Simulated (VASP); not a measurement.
OSZICAR of a VASP run on Cu₁₆Ti₉N₉:

### OSZICAR
```
       N       E                     dE             d eps       ncg     rms          rms(c)
DAV:   1    -0.224916271607E+03   -0.22492E+03   -0.26902E-02  2904   0.264E+00    0.368E-01
DAV:   2    -0.225841344841E+03   -0.92507E+00   -0.23977E+00  2632   0.248E+01    0.441E+00
DAV:   3    -0.224904086875E+03    0.93726E+00   -0.17916E+00  2560   0.179E+01    0.313E-01
DAV:   4    -0.224905135214E+03   -0.10483E-02   -0.34500E-02  2640   0.218E+00    0.902E-02
DAV:   5    -0.224905542414E+03   -0.40720E-03   -0.50002E-03  2360   0.624E-01    0.883E-02
DAV:   6    -0.224905555608E+03   -0.13194E-04   -0.20185E-03  1840   0.344E-01    0.562E-02
DAV:   7    -0.224905430154E+03    0.12545E-03   -0.27656E-04  2632   0.217E-01    0.284E-02
DAV:   8    -0.224905419677E+03    0.10476E-04   -0.12141E-04  2392   0.847E-02    0.160E-02
DAV:   9    -0.224905421545E+03   -0.18672E-05   -0.40592E-05  2200   0.674E-02    0.138E-02
DAV:  10    -0.224905421748E+03   -0.20339E-06   -0.91008E-06  2064   0.247E-02
   1 F= -.22490542E+03 E0= -.22490603E+03  d E =0.181021E-02
```

Which electronic solver shows in the log?

It is blocked Davidson (ALGO = Normal, or the opening steps of other solvers). The INCAR had ALGO = Normal.

Can the final energy be trusted as converged?

The run converged. It stopped with EDIFF = 1E-6, NELM = 100 (PBE GGA, plane waves, VASP's PBE PAW potentials (set 64)). This holds for the electrons only: it is a single-point run at fixed atoms, which are not relaxed (forces reach 1.8 eV/Å).

The cell is a slab of TiN on Cu, strained to one in-plane lattice, with vacuum.
